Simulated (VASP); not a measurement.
Input:

```yaml
crystal:
  lattice:
    - [2.78117, 0.00000, 0.00000]
    - [0.00000, 2.78117, 0.00000]
    - [0.00000, 0.00000, 2.78117]
  atoms:
    - { symbol: Pt, position: [0.00000, 0.00000, 0.00000] }
    - { symbol: B, position: [0.50000, 0.50000, 0.50000] }
```

Method: PBEsol GGA, VASP's PBE PAW potentials (set 64) (plane waves; VASP 6.6.1). Settings: 600 eV cut-off, 12×12×12 Γ-centred mesh, first-order Methfessel-Paxton smearing of 0.10 eV, potentials Pt B.

Each row applies one change to this cell, which was relaxed at other settings and keeps the small stress of the first row; at a fixed cut-off the stress holds a Pulay part, so it need not integrate to ΔE exactly. Stress is in GPa, positive when the cell is compressed.

| change | ΔE (meV/atom) | σxx | σyy | σzz | largest shear component, with its sign (GPa) | largest force (eV/Å) |
|---|---|---|---|---|---|---|
| none | 0.0 | 0.05 | 0.05 | 0.05 | 0.00 | 0.000 |
| atom 2 (B) moved by 0.075 Å along x | (withheld) | (withheld) | (withheld) | (withheld) | (withheld) | (withheld) |
| biaxial strain of +2.0 % in the xy plane | (withheld) | (withheld) | (withheld) | (withheld) | (withheld) | (withheld) |
| uniaxial strain of -1.5 % along z | 2.2 | 4.51 | 4.51 | 4.73 | 0.00 | 0.000 |
| atom 2 (B) moved by 0.200 Å along y | -12.7 | 3.30 | 2.15 | 3.30 | 0.00 | 0.196 |
| atom 1 (Pt) moved by -0.100 Å along x | -3.6 | 0.51 | 0.92 | 0.92 | 0.00 | 0.140 |
| isotropic strain of +0.5 % | 2.1 | -4.13 | -4.13 | -4.13 | 0.00 | 0.000 |
| atom 1 (Pt) moved by 0.025 Å along x | -0.2 | 0.12 | 0.15 | 0.15 | 0.00 | 0.037 |

### Question
Fill in the missing entries.

### Answer

- atom 2 (B) moved by 0.075 Å along x, ΔE (meV/atom): -2.1
- atom 2 (B) moved by 0.075 Å along x, σxx: 0.29
- atom 2 (B) moved by 0.075 Å along x, σyy: 0.55
- atom 2 (B) moved by 0.075 Å along x, σzz: 0.55
- atom 2 (B) moved by 0.075 Å along x, largest shear component, with its sign (GPa): 0.00
- atom 2 (B) moved by 0.075 Å along x, largest force (eV/Å): 0.107
- biaxial strain of +2.0 % in the xy plane, ΔE (meV/atom): 14.5
- biaxial strain of +2.0 % in the xy plane, σxx: -10.69
- biaxial strain of +2.0 % in the xy plane, σyy: -10.69
- biaxial strain of +2.0 % in the xy plane, σzz: -9.88
- biaxial strain of +2.0 % in the xy plane, largest shear component, with its sign (GPa): 0.00
- biaxial strain of +2.0 % in the xy plane, largest force (eV/Å): 0.000

Failed runs are left out, and for metals the shear rows, which the mesh's noise covers.

The structure was generated: BPt was put into the CsCl type (Pm-3m), which need not be its known phase. Symmetry holds the atoms on their sites there: moving either one off its site lowers the energy, so the cell is a saddle point and not a stable structure. The electron count is odd and the run is not spin-polarised, which forces a metal.
